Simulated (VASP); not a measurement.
Calculation: PBE GGA with D4 dispersion, VASP's PBE PAW potentials (set 64) (plane waves; VASP).

VASP input:

### INCAR
```
LWAVE  =  .False.
NSW  =  30   ! most ionic steps
ISIF  =  4
LMAXMIX  =  6   ! l cut-off of mixed one-centre charges
GGA  =  PE   ! PBE
ALGO  =  Normal   ! blocked Davidson
LASPH  =  .True.   ! aspherical one-centre terms
EDIFF  =  1E-7
NELM  =  100   ! most electronic steps
PREC  =  Accurate
ISMEAR  =  1
SIGMA  =  0.1
IBRION  =  2
IVDW  =  13
EDIFFG  =  -0.01   ! ionic stop
ENCUT  =  520   ! plane-wave cut-off (eV)
LCHARG  =  .False.
SYSTEM  =  IrO2
LREAL  =  .False.
```

**POSCAR**
```
IrO2
1
    4.4192729263     0.0000000000     0.0000000000
    0.0000000000     4.4192729263     0.0000000000
    0.0000000000     0.0000000000     3.1147347903
Ir O
2 4
Direct
  1.0000000000   1.0000000000   1.0000000000
  0.5000000000   0.5000000000   0.5000000000
  0.3084731659   0.3084731659   1.0000000000
  0.8084731659   0.1915268341   0.5000000000
  0.1915268341   0.8084731659   0.5000000000
  0.6915268341   0.6915268341   0.0000000000
```

**KPOINTS**
```
kpoints
0
G
  7 7 10
0 0 0
```

POTCAR, in this order: Ir O (PBE.64 set). Program: vasp_std.

The run wrote:

OUTCAR:
```
 ion  position               nearest neighbor table
   1  0.000  0.000  0.000-   3 1.93   6 1.93   5 1.96   4 1.96   4 1.96   5 1.96
   2  0.500  0.500  0.500-   4 1.93   5 1.93   3 1.96   6 1.96   3 1.96   6 1.96
   3  0.308  0.308  0.000-   1 1.93   2 1.96   2 1.96
   4  0.808  0.192  0.500-   2 1.93   1 1.96   1 1.96
   5  0.192  0.808  0.500-   2 1.93   1 1.96   1 1.96
   6  0.692  0.692  0.000-   1 1.93   2 1.96   2 1.96
  LATTYP: Found a simple tetragonal cell.
 ALAT       =     4.4192729263
 C/A-ratio  =     0.7048070672
 Subroutine PRICEL returns:
 Original cell was already a primitive cell.
 Subroutine GETGRP returns: Found 16 space group operations
The static configuration has the point symmetry D_2h.
 The point group associated with its full space group is D_4h.
The dynamic configuration has the point symmetry D_2h.
 Subroutine INISYM returns: Found 16 space group operations
 Subroutine IBZKPT returns following result:
 Found     60 irreducible k-points:

 Following reciprocal coordinates:
            Coordinates               Weight
  0.000000  0.000000  0.000000      1.000000
  0.142857  0.000000  0.000000      4.000000
  0.285714  0.000000  0.000000      4.000000
  0.428571  0.000000  0.000000      4.000000
  0.142857  0.142857  0.000000      4.000000
  0.285714  0.142857  0.000000      8.000000
  0.428571  0.142857  0.000000      8.000000
  0.285714  0.285714  0.000000      4.000000
  0.428571  0.285714  0.000000      8.000000
  0.428571  0.428571  0.000000      4.000000
  0.000000  0.000000  0.100000      2.000000
  0.142857  0.000000  0.100000      8.000000
  0.285714  0.000000  0.100000      8.000000
  0.428571  0.000000  0.100000      8.000000
  0.142857  0.142857  0.100000      8.000000
  0.285714  0.142857  0.100000     16.000000
  0.428571  0.142857  0.100000     16.000000
  0.285714  0.285714  0.100000      8.000000
...
```

OSZICAR:
```
       N       E                     dE             d eps       ncg     rms          rms(c)
DAV:   1     0.485495592963E+03    0.48550E+03   -0.21714E+04  3000   0.168E+03
DAV:   2     0.102874041699E+02   -0.47521E+03   -0.46472E+03  3081   0.485E+02
DAV:   3    -0.475786503904E+02   -0.57866E+02   -0.56602E+02  4484   0.166E+02
DAV:   4    -0.496336353922E+02   -0.20550E+01   -0.20364E+01  3654   0.308E+01
DAV:   5    -0.496900147547E+02   -0.56379E-01   -0.56332E-01  4027   0.520E+00    0.572E+01
DAV:   6    -0.424761176171E+02    0.72139E+01   -0.47774E+01  4510   0.626E+01    0.250E+01
DAV:   7    -0.420057422998E+02    0.47038E+00   -0.50648E+00  4573   0.272E+01    0.167E+01
DAV:   8    -0.418951031836E+02    0.11064E+00   -0.43611E-01  4753   0.750E+00    0.667E-01
DAV:   9    -0.418927161610E+02    0.23870E-02   -0.30598E-02  3627   0.127E+00    0.258E-01
DAV:  10    -0.418922463706E+02    0.46979E-03   -0.38370E-03  3878   0.796E-01    0.156E-01
DAV:  11    -0.418922535965E+02   -0.72259E-05   -0.91513E-04  4534   0.265E-01    0.640E-02
DAV:  12    -0.418922316280E+02    0.21968E-04   -0.13739E-04  4587   0.111E-01    0.152E-02
DAV:  13    -0.418922332678E+02   -0.16398E-05   -0.83397E-06  3533   0.234E-02    0.527E-03
DAV:  14    -0.418922330439E+02    0.22385E-06   -0.43488E-07  3629   0.593E-03    0.910E-04
DAV:  15    -0.418922330422E+02    0.17544E-08   -0.42389E-08  2033   0.226E-03
   1 F= -.43857334E+02 E0= -.43857474E+02  d E =-.438573E+02
       N       E                     dE             d eps       ncg     rms          rms(c)
DAV:   1    -0.419280219000E+02   -0.35789E-01   -0.41339E+00  3000   0.159E+01    0.191E+00
DAV:   2    -0.419052660150E+02    0.22756E-01   -0.12764E-01  4047   0.330E+00    0.117E+00
DAV:   3    -0.418918148270E+02    0.13451E-01   -0.22559E-02  4006   0.125E+00    0.309E-01
DAV:   4    -0.418917005142E+02    0.11431E-03   -0.41101E-03  3499   0.490E-01    0.855E-02
DAV:   5    -0.418916790770E+02    0.21437E-04   -0.20955E-04  3806   0.130E-01    0.253E-02
DAV:   6    -0.418916798463E+02   -0.76928E-06   -0.25641E-05  3599   0.392E-02    0.112E-02
DAV:   7    -0.418916806217E+02   -0.77543E-06   -0.14171E-06  3707   0.100E-02    0.352E-03
DAV:   8    -0.418916808127E+02   -0.19102E-06   -0.20477E-07  1972   0.387E-03    0.147E-03
DAV:   9    -0.418916808229E+02   -0.10155E-07   -0.41849E-08  1676   0.226E-03
   2 F= -.43856863E+02 E0= -.43856599E+02  d E =0.470513E-03
       N       E                     dE             d eps       ncg     rms          rms(c)
DAV:   1    -0.419093838911E+02   -0.17703E-01   -0.10634E+00  3000   0.809E+00    0.964E-01
DAV:   2    -0.419036747893E+02    0.57091E-02   -0.32753E-02  4021   0.169E+00    0.592E-01
DAV:   3    -0.419002619066E+02    0.34129E-02   -0.56285E-03  3982   0.620E-01    0.162E-01
DAV:   4    -0.419002090439E+02    0.52863E-04   -0.10407E-03  3673   0.251E-01    0.464E-02
DAV:   5    -0.419002029362E+02    0.61077E-05   -0.54220E-05  3873   0.711E-02    0.163E-02
DAV:   6    -0.419002027860E+02    0.15023E-06   -0.60834E-06  3791   0.195E-02    0.581E-03
DAV:   7    -0.419002030203E+02   -0.23430E-06   -0.40399E-07  3027   0.540E-03    0.246E-03
DAV:   8    -0.419002030728E+02   -0.52508E-07   -0.58408E-08  1768   0.206E-03
   3 F= -.43865342E+02 E0= -.43865280E+02  d E =-.800841E-02
       N       E                     dE             d eps       ncg     rms          rms(c)
DAV:   1    -0.419050480235E+02   -0.48450E-02   -0.15950E+00  3001   0.987E+00    0.539E-01
DAV:   2    -0.419050692777E+02   -0.21254E-04   -0.32810E-02  3985   0.165E+00    0.357E-01
DAV:   3    -0.419042814840E+02    0.78779E-03   -0.95544E-04  3978   0.245E-01    0.187E-01
DAV:   4    -0.419041122718E+02    0.16921E-03   -0.29814E-04  3865   0.134E-01    0.366E-02
DAV:   5    -0.419041126255E+02   -0.35372E-06   -0.20963E-05  3722   0.434E-02    0.172E-02
DAV:   6    -0.419041129940E+02   -0.36848E-06   -0.14862E-06  4023   0.122E-02    0.634E-03
DAV:   7    -0.419041130866E+02   -0.92585E-07   -0.23941E-07  1901   0.401E-03
   4 F= -.43869028E+02 E0= -.43868970E+02  d E =-.368543E-02
```

### OUTCAR
```
------------------------ aborting loop because EDIFF is reached ----------------------------------------
  Edisp (eV):   -1.96491
  FORCE on cell =-STRESS in cart. coord.  units (eV):
  Direction    XX          YY          ZZ          XY          YZ          ZX
  --------------------------------------------------------------------------------------
  Total       7.53156     7.53156     7.50589     0.00000     0.00000     0.00000
  in kB     198.36846   198.36846   197.69242     0.00000     0.00000     0.00000
  external pressure =      198.14 kB  Pullay stress =        0.00 kB
  volume of cell :       60.83
      direct lattice vectors                 reciprocal lattice vectors
     4.396331422 -0.000000000  0.000000000     0.227462378 -0.000000000  0.000000000
     0.000000000  4.396331422  0.000000000     0.000000000  0.227462378  0.000000000
     0.000000000  0.000000000  3.147327030     0.000000000  0.000000000  0.317729931
  FREE ENERGIE OF THE ION-ELECTRON SYSTEM (eV)
  ---------------------------------------------------
  free  energy   TOTEN  =       -43.8690278467 eV

  energy  without entropy=      -43.8688553135  energy(sigma->0) =      -43.86897034

 reached required accuracy - stopping structural energy minimisation
```
(Selected blocks of OUTCAR.)

File CONTCAR:
```
IrO2
   1.00000000000000
     4.3963314221947671   -0.0000000000000000    0.0000000000000000
     0.0000000000000000    4.3963314221947671    0.0000000000000000
     0.0000000000000000    0.0000000000000000    3.1473270297781375
  Ir              O
     2     4
Direct
     1.0000000000000000    0.0000000000000000    0.0000000000000000
     0.5000000000000000    0.5000000000000000    0.5000000000000000
     0.3095281137920759    0.3095281137920759    1.0000000000000000
     0.8095281137920759    0.1904718862079242    0.5000000000000000
     0.1904718862079242    0.8095281137920759    0.5000000000000000
     0.6904718862079241    0.6904718862079241    0.0000000000000000
```

OUTCAR:
```
 val. band max:        6.9436775017   @ k =   0.4286   0.0000   0.1000

 cond. band min:       6.9879955704   @ k =   0.4286   0.0000   0.0000


 Fermi energy:         6.9590581961

 k-point     1 :       0.0000    0.0000    0.0000
  band No.  band energies     occupation
      1     -14.8134      2.00000
      2     -13.5346      2.00000
      3     -12.2462      2.00000
      4     -12.2462      2.00000
      5      -3.4061      2.00000
      6      -3.2167      2.00000
      7      -1.5324      2.00000
      8      -1.5324      2.00000
      9      -1.4683      2.00000
     10       1.4065      2.00000
     11       1.8349      2.00000
     12       1.8349      2.00000
     13       3.1242      2.00000
     14       3.8650      2.00000
     15       3.8650      2.00000
     16       4.2299      2.00000
     17       4.3553      2.00000
     18       4.3553      2.00000
     19       4.3623      2.00000
     20       4.5739      2.00000
     21       4.7154      2.00000
     22       8.0015     -0.00000
     23       8.3227     -0.00000
     24      11.4433      0.00000
     25      11.5498      0.00000

 k-point     2 :       0.1429    0.0000    0.0000
  band No.  band energies     occupation
      1     -14.7251      2.00000
      2     -13.5178      2.00000
      3     -12.3727      2.00000
      4     -12.3078      2.00000
      5      -3.1787      2.00000
      6      -3.0400      2.00000
      7      -1.5136      2.00000
      8      -1.5023      2.00000
      9      -1.3174      2.00000
     10       1.3204      2.00000
     11       1.4679      2.00000
     12       1.5821      2.00000
     13       2.7068      2.00000
     14       3.2130      2.00000
     15       3.5613      2.00000
     16       4.3595      2.00000
     17       4.5024      2.00000
     18       4.5627      2.00000
     19       4.7596      2.00000
     20       4.8962      2.00000
     21       4.9907      2.00000
     22       8.1248     -0.00000
     23       8.3895     -0.00000
...
```

Unless said otherwise, spin-orbit coupling is left out, though it shifts the bands of the heavy elements here.

The compound is IrO2 in the rutile structure. This cell is one point of a volume scan, at 0.94 of the reference volume. Symmetry was kept, so distortions that lower it aren't found.
